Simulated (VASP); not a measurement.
# BF3 in VASP: a series of runs

BF3 is run at these levels: HSE06; tasks: single point, relaxation of the atoms.

All numbers are computed with VASP 6.6.1; they aren't measurements. Logs are shortened: lines on timing, memory, paths and dates and some standing lists are left out, and cuts for length are marked.

### Step 1. The cell of the first run

The cell holds a molecule in a box, 4 atoms: a = 11.000 Å, b = 11.500 Å, c = 12.000 Å, α = 90.00°, β = 90.00°, γ = 90.00°.

### Step 2. Single point, HSE06

POSCAR

```
BF3
1.0
   11.0000000000      0.0000000000      0.0000000000
    0.0000000000     11.5000000000      0.0000000000
    0.0000000000      0.0000000000     12.0000000000
B F
1 3
Direct
    0.5000000000      0.4999976873      0.5000000000
    0.5000000000      0.6138114105      0.5000000000
    0.6030445595      0.4430954512      0.5000000000
    0.3969554405      0.4430954512      0.5000000000
```

INCAR.step1

```
SYSTEM = BF3
PREC     = Accurate       ! precision mode
ENCUT    = 520            ! plane-wave cutoff, eV
EDIFF    = 1E-5           ! SCF threshold, eV
ISMEAR   = 0              ! smearing method
SIGMA    = 0.01           ! smearing width, eV
LREAL    = .False.        ! projectors in reciprocal space
LASPH    = .True.         ! aspherical terms in the spheres
NELM     = 100            ! most SCF steps
ALGO     = Normal         ! electronic algorithm
ISIF     = 2              ! what is computed and relaxed
LWAVE    = .True.         ! write WAVECAR
GGA      = PE             ! functional
NBANDS   = 20             ! bands
LUSENCCL = .False.
```

INCAR.step2

```
SYSTEM = BF3
PREC     = Accurate       ! precision mode
ENCUT    = 520            ! plane-wave cutoff, eV
EDIFF    = 1E-7           ! SCF threshold, eV
ISMEAR   = 0              ! smearing method
SIGMA    = 0.01           ! smearing width, eV
LREAL    = .False.        ! projectors in reciprocal space
LASPH    = .True.         ! aspherical terms in the spheres
NELM     = 100            ! most SCF steps
ALGO     = Normal         ! electronic algorithm
ISIF     = 2              ! what is computed and relaxed
LWAVE    = .False.        ! write WAVECAR
LCHARG   = .True.         ! write CHGCAR
GGA      = PE             ! functional
LHFCALC  = .True.         ! exact exchange
HFSCREEN = 0.2079         ! screening, 1/A
PRECFOCK = Normal       
LELF     = .True.         ! ELF
LVHAR    = .True.       
ISTART   = 1            
NBANDS   = 20             ! bands
LUSENCCL = .False.
```

KPOINTS

```
Automatic mesh
0
Gamma
  1 1 1
  0 0 0
```

Potentials or basis: VASP PAW PBE potentials, release 64 (B, F).

Started as:

```
$ cat potpaw_PBE.64/B/POTCAR potpaw_PBE.64/F/POTCAR > POTCAR
$ cp INCAR.step1 INCAR
$ mpirun -np 1 vasp_gam > vasp.out
$ cp INCAR.step2 INCAR
$ mpirun -np 1 vasp_gam > vasp.out
```

OUTCAR:

```text
SYSTEM = BF3
   PREC = Accurate
   ENCUT = 520
   EDIFF = 1E-7
   ISMEAR = 0
   LREAL = .False.
   LASPH = .True.
   NELM = 100
   ISIF = 2
   GGA = PE
   LHFCALC = .True.
   HFSCREEN = 0.2079
   PRECFOCK = Normal
   ISTART = 1

 ion  position               nearest neighbor table
   1  0.500  0.500  0.500-   3 1.31   4 1.31   2 1.31
   2  0.500  0.614  0.500-   1 1.31
   3  0.603  0.443  0.500-   1 1.31
   4  0.397  0.443  0.500-   1 1.31

  LATTYP: Found a simple orthorhombic cell.
 ALAT       =    11.0000000000
 B/A-ratio  =     1.0454545455
 C/A-ratio  =     1.0909090909

  Lattice vectors:

 A1 = (  11.0000000000,   0.0000000000,   0.0000000000)
 A2 = (   0.0000000000,  11.5000000000,   0.0000000000)
 A3 = (   0.0000000000,   0.0000000000,  12.0000000000)

Analysis of symmetry for initial positions (statically):
=====================================================================
 Subroutine PRICEL returns:
 Original cell was already a primitive cell.

 Routine SETGRP: Setting up the symmetry group for a
 simple orthorhombic supercell.

 Subroutine GETGRP returns: Found  4 space group operations
 (whereof  4 operations were pure point group operations)
 out of a pool of  8 trial point group operations.

The static configuration has the point symmetry C_2v.

Analysis of symmetry for dynamics (positions and initial velocities):
=====================================================================
 Subroutine PRICEL returns:
 Original cell was already a primitive cell.

 Routine SETGRP: Setting up the symmetry group for a
 simple orthorhombic supercell.

 Subroutine GETGRP returns: Found  4 space group operations
 (whereof  4 operations were pure point group operations)
 out of a pool of  8 trial point group operations.

The dynamic configuration has the point symmetry C_2v.

 Subroutine INISYM returns: Found  4 space group operations
 (whereof  4 operations are pure point group operations),
 and found     1 'primitive' translations

----------------------------------------------------------------------------------------

                                     Primitive cell

  volume of cell :    1518.0000

  direct lattice vectors                    reciprocal lattice vectors
    11.000000000  0.000000000  0.000000000     0.090909091  0.000000000  0.000000000
     0.000000000 11.500000000  0.000000000     0.000000000  0.086956522  0.000000000
     0.000000000  0.000000000 12.000000000     0.000000000  0.000000000  0.083333333

  length of vectors
    11.000000000 11.500000000 12.000000000     0.090909091  0.086956522  0.083333333

  position of ions in fractional coordinates (direct lattice)
     0.500000000  0.499997687  0.500000000
     0.500000000  0.613811410  0.500000000
     0.603044559  0.443095451  0.500000000
     0.396955441  0.443095451  0.500000000

  ion indices of the primitive-cell ions
   primitive index   ion index
                 1           1
                 2           2
                 3           3
                 4           4

----------------------------------------------------------------------------------------

 KPOINTS: Automatic mesh

Automatic generation of k-mesh.
 Grid dimensions read from file:
 generate k-points for:    1    1    1

 Generating k-lattice:

  Cartesian coordinates                     Fractional coordinates (reciprocal lattice)
     0.090909091  0.000000000  0.000000000     1.000000000  0.000000000  0.000000000
     0.000000000  0.086956522  0.000000000     0.000000000  1.000000000  0.000000000
     0.000000000  0.000000000  0.083333333     0.000000000  0.000000000  1.000000000

  Length of vectors
     0.090909091  0.086956522  0.083333333

  Shift w.r.t. Gamma in fractional coordinates (k-lattice)
     0.000000000  0.000000000  0.000000000

 Subroutine IBZKPT returns following result:
 ===========================================

 Found      1 irreducible k-points:

 Following reciprocal coordinates:
            Coordinates               Weight
  0.000000  0.000000  0.000000      1.000000
   k-points           NKPTS =      1   k-points in BZ     NKDIM =      1   number of bands    NBANDS=     20
   number of dos      NEDOS =    301   number of ions     NIONS =      4
   total plane-waves  NPLWV = 680400
   dimension x,y,z NGX =    84 NGY =   90 NGZ =   90
   dimension x,y,z NGXF=   168 NGYF=  180 NGZF=  180
   ions per type =               1   3
   NGX,Y,Z   is equivalent  to a cutoff of  12.70, 13.01, 12.47 a.u.
   NGXF,Y,Z  is equivalent  to a cutoff of  25.39, 26.02, 24.94 a.u.
 SYSTEM =  BF3
   PREC   = accura    normal or accurate (medium, high low for compatibility)
   ISTART =      1    job   : 0-new  1-cont  2-samecut
   ICHARG =      0    charge: 1-file 2-atom 10-const
   ISPIN  =      1    spin polarized calculation?
   LNONCOLLINEAR =      F non collinear calculations
   LSORBIT =      F    spin-orbit coupling
   LASPH  =      T    aspherical Exc in radial PAW
   ENCUT  =  520.0 eV  38.22 Ry    6.18 a.u.  20.45 21.38 22.31*2*pi/ulx,y,z
   NELM   =    100;   NELMIN=  2; NELMDL=  0     # of ELM steps
   EDIFF  = 0.1E-06   stopping-criterion for ELM
   LREAL  =      F    real-space projection
   EDIFFG = 0.1E-05   stopping-criterion for IOM
   NSW    =      0    number of steps for IOM
   IBRION =     -1    ionic relax: 0-MD 1-quasi-New 2-CG
   NFREE  =      0    steps in history (QN), initial steepest desc. (CG)
   ISIF   =      2    stress and relaxation
   ISYM   =      3    0-nonsym 1-usesym 2-fastsym
   POTIM  = 0.5000    time-step for ionic-motion
   TEBEG  =    0.0;   TEEND  =   0.0 temperature during run
   PSTRESS=    0.0 pullay stress
   NELECT =      24.0000    total number of electrons
   NUPDOWN=      -1.0000    fix difference up-down
   EMIN   =  10.00;   EMAX   =-10.00  energy-range for DOS
   EFERMI =   0.00;   METHOD = LEGACY
   ISMEAR =     0;   SIGMA  =   0.01  broadening in eV -4-tet -1-fermi 0-gaus
   EFERMI_NEDOS =   21; number of points for ismear=-14 and -15
   IALGO  =     38    algorithm
   IMIX   =      1    mixing-type and parameters
     AMIX     =   0.40;   BMIX     =  1.00
     AMIX_MAG =   1.60;   BMIX_MAG =  1.00
  volume/ion in A,a.u.               =     379.50      2560.99
  Fermi-wavevector in a.u.,A,eV,Ry     =   0.410886  0.776462  2.297035  0.168827
  Thomas-Fermi vector in A             =   1.366830
   LORBIT       =      0    0 simple, 1 ext, 2 COOP (PROOUT), +10 PAW based schemes
   GGA     = PE    functional components
   LHFCALC =     T    Hartree Fock is set to
   PRECFOCK=normal    Normal, Fast or Accurate (Low or Medium for compatibility)
   ENCUT4O =  -1.0   cutoff for four orbital integrals eV
   NKREDX  =     1    reduce k-point grid by
   NKREDY  =     1    reduce k-point grid by
   NKREDZ  =     1    reduce k-point grid by
   AEXX    =    0.2500 exact exchange contribution
   HFSCREEN=    0.2079 screening length (either q_TF or 0.3 A-1)
   HFSCREENC=   0.2079 screening length for correlation (either q_TF or 0.3 A-1)
   ENCUTFOCK=  -1.0 apply spherical cutoff to Coloumb kernel
   IVDW    =     0    specifies the selected vdW correction
   LEPSILON=     F    determine dielectric tensor
   LRPA    =     F    only Hartree local field effects (RPA)
 non-spin polarized calculation
 Gauss-broadening in eV      SIGMA  =   0.01
  energy-cutoff  :      520.00
  volume of cell :     1518.00
 maximum number of plane-waves:     20458
 NGX is ok and might be reduce to    84
  NGX = 64; NGY = 70; NGZ = 70

 number of electron      23.9999977 magnetization

 Free energy of the ion-electron system (eV)
  ---------------------------------------------------
  ext. energy  EPLUGINS =         0.00000000
  ---------------------------------------------------
  free energy    TOTEN  =       -28.71371979 eV

  energy without entropy =      -28.71371979  energy(sigma->0) =      -28.71371979

 E-fermi : -11.6105     XC(G=0):  -0.4873

 val. band max:      -11.6576565128   @ k =   0.0000   0.0000   0.0000
 cond. band min:      -0.4592713888   @ k =   0.0000   0.0000   0.0000
 fundamental gap:     11.1983851240
 Fermi energy:       -11.6104731995

 k-point     1 :       0.0000    0.0000    0.0000
  band No.  band energies     occupation
      1     -35.2640      2.00000
      2     -34.1832      2.00000
      3     -34.1830      2.00000
      4     -16.6244      2.00000
      5     -15.6152      2.00000
      6     -15.6151      2.00000
[... 12 lines left out ...]
     19       1.1002      0.00000
     20       1.2102      0.00000

------------------------ aborting loop because EDIFF is reached ----------------------------------------

  FORCE on cell =-STRESS in cart. coord.  units (eV):
  Direction    XX          YY          ZZ          XY          YZ          ZX
  --------------------------------------------------------------------------------------
  -------------------------------------------------------------------------------------
  Total        0.4907731      0.4914514     -0.1190962      0.0000000      0.0000000      0.0000000
  in kB        0.5179878      0.5187038     -0.1257004      0.0000000      0.0000000      0.0000000
  external PRESSURE =       0.3036637 kB  Pullay stress =       0.0000000 kB

 VOLUME and BASIS-vectors are now :
 -----------------------------------------------------------------------------
  energy-cutoff  :      520.00
  volume of cell :     1518.00
      direct lattice vectors                 reciprocal lattice vectors
    11.000000000  0.000000000  0.000000000     0.090909091  0.000000000  0.000000000
     0.000000000 11.500000000  0.000000000     0.000000000  0.086956522  0.000000000
     0.000000000  0.000000000 12.000000000     0.000000000  0.000000000  0.083333333

 POSITION                                       TOTAL-FORCE (eV/Angst)
 -----------------------------------------------------------------------------------
      5.50000      5.74997      6.00000         0.000000     -0.000682      0.000000
      5.50000      7.05883      6.00000         0.000000      0.316948      0.000000
      6.63349      5.09560      6.00000         0.275534     -0.158133      0.000000
      4.36651      5.09560      6.00000        -0.275534     -0.158133      0.000000
 -----------------------------------------------------------------------------------
    total drift:                               -0.000000      0.002185     -0.000000

  FREE ENERGIE OF THE ION-ELECTRON SYSTEM (eV)
  ---------------------------------------------------
  free  energy   TOTEN  =       -28.7137197927 eV

  energy  without entropy=      -28.7137197927  energy(sigma->0) =      -28.71371979
```

Wall time 2.3 min (1 × NVIDIA H100 80GB with 1 thread of AMD EPYC 7R13 (Zen 3), shared host); peak memory 1.7 GiB.

What came out:

```yaml
Free_energy: -28.7137 eV
Largest_force: 0.318 eV/Å
Gap_between_the_frontier_levels: 11.20 eV
```

Forces in eV/Å, atoms in the order of the input:
```
B    0.000 -0.001  0.000
F    0.000  0.317  0.000
F    0.276 -0.158  0.000
F   -0.276 -0.158  0.000
```

Caveat: the PAW data sets were made with another functional, which shifts forces and pressure a little.

### Step 3. Relaxation of the atoms, HSE06

POSCAR

```
BF3
1.0
   11.0000000000      0.0000000000      0.0000000000
    0.0000000000     11.5000000000      0.0000000000
    0.0000000000      0.0000000000     12.0000000000
B F
1 3
Direct
    0.5000000000      0.4999982330      0.5000000000
    0.5000000000      0.6150928417      0.5000000000
    0.6042041115      0.4424544627      0.5000000000
    0.3957958885      0.4424544627      0.5000000000
```

INCAR.step1

```
SYSTEM = BF3
  PREC = Accurate
  ENCUT = 520
  EDIFF = 1E-5
  ISMEAR = 0
  SIGMA = 0.01
  LREAL = .False.
  LASPH = .True.
  NELM = 100
  ALGO = Normal
  LWAVE = .True.
  LCHARG = .False.
  GGA = PE
  NBANDS = 20
  LUSENCCL = .False.
```

INCAR.step2

```
SYSTEM = BF3
  PREC = Accurate
  ENCUT = 520
  EDIFF = 1E-7
  ISMEAR = 0
  SIGMA = 0.01
  LREAL = .False.
  LASPH = .True.
  NELM = 100
  ALGO = Normal
  ISIF = 2
  LWAVE = .False.
  LCHARG = .False.
  GGA = PE
  LHFCALC = .True.
  HFSCREEN = 0.2079
  PRECFOCK = Normal
  IBRION = 2
  NSW = 80
  EDIFFG = -0.01
  ISTART = 1
  LUSENCCL = .False.
```

KPOINTS is that of step 2.

Potentials or basis: VASP PAW PBE potentials, release 64 (B, F).

Started as:

```
$ cat potpaw_PBE.64/B/POTCAR potpaw_PBE.64/F/POTCAR > POTCAR
$ cp INCAR.step1 INCAR
$ mpirun -np 1 vasp_gam > vasp.out
$ cp INCAR.step2 INCAR
$ mpirun -np 1 vasp_gam > vasp.out
```

Wall time 4.3 min (1 × NVIDIA H100 80GB with 1 thread of AMD EPYC 7R13 (Zen 3), shared host); peak memory 1.7 GiB.

Results (log left out):

* Free energy: -28.7164 eV
* Energy gained by relaxing: 1.6 meV/atom
* Ionic steps: 3
* Gap between the frontier levels: 11.20 eV

The path:
| step | energy change (eV) | largest force (eV/Å) | pressure (GPa) |
| --- | --- | --- | --- |
| 1 | 0.0000 | 0.4778 | -0.08 |
| 2 | 0.0100 | 0.7995 | 0.10 |
| 3 | -0.0065 | 0.0013 | -0.01 |

Final structure:
```
B F
1.0
    11.00000    0.00000    0.00000
     0.00000   11.50000    0.00000
     0.00000    0.00000   12.00000
B F
1 3
Cartesian
  5.5000 5.7500 6.0000
  5.5000 7.0646 6.0000
  6.6384 5.0927 6.0000
  4.3616 5.0927 6.0000
```

Levels at points of the mesh, in eV from the valence-band top:
| k point | band 9 | band 10 | band 11 | band 12 | band 13 | band 14 | band 15 | band 16 |
| --- | --- | --- | --- | --- | --- | --- | --- | --- |
| (0.00, 0.00, 0.00) | -1.09 | -0.86 | -0.86 | 0.00 | 11.20 | 11.99 | 12.31 | 12.65 |

Caveat: the PAW data sets were made with another functional, which shifts forces and pressure a little.
